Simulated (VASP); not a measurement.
OSZICAR of a VASP run on NbN:

### OSZICAR
```
       N       E                     dE             d eps       ncg     rms          rms(c)
DAV:   1    -0.201763946924E+03   -0.20176E+03   -0.51427E-04  6568   0.823E-02    0.610E-02
DAV:   2    -0.201770303397E+03   -0.63565E-02   -0.19727E-02  6856   0.575E-01    0.359E-01
DAV:   3    -0.201763734268E+03    0.65691E-02   -0.13171E-02  6744   0.495E-01    0.220E-02
DAV:   4    -0.201763760412E+03   -0.26144E-04   -0.33752E-04  5856   0.493E-02    0.555E-03
DAV:   5    -0.201763762908E+03   -0.24954E-05   -0.29516E-05  5960   0.208E-02    0.295E-03
DAV:   6    -0.201763763054E+03   -0.14624E-06   -0.31557E-06  3656   0.745E-03
   1 F= -.20176376E+03 E0= -.20176425E+03  d E =0.145188E-02
```

Problem. Which electronic solver shows in the log?

Solution. It is blocked Davidson (ALGO = Normal, or the opening steps of other solvers). The INCAR had ALGO = Normal.

Problem. Can the final energy be trusted as converged?

Solution. The electronic loop converged, for the fixed positions given. It stopped with EDIFF = 1E-6, NELM = 100 (PBE GGA, plane waves, VASP's PBE PAW potentials (set 64)). This is a static run, and forces of up to 0.27 eV/Å remain on the atoms, so the energy is not that of a fully relaxed slab.

The cell is a thin slab with vacuum, built from NbN (rock salt, the cubic δ form, which competes with hexagonal ones): (110) face.
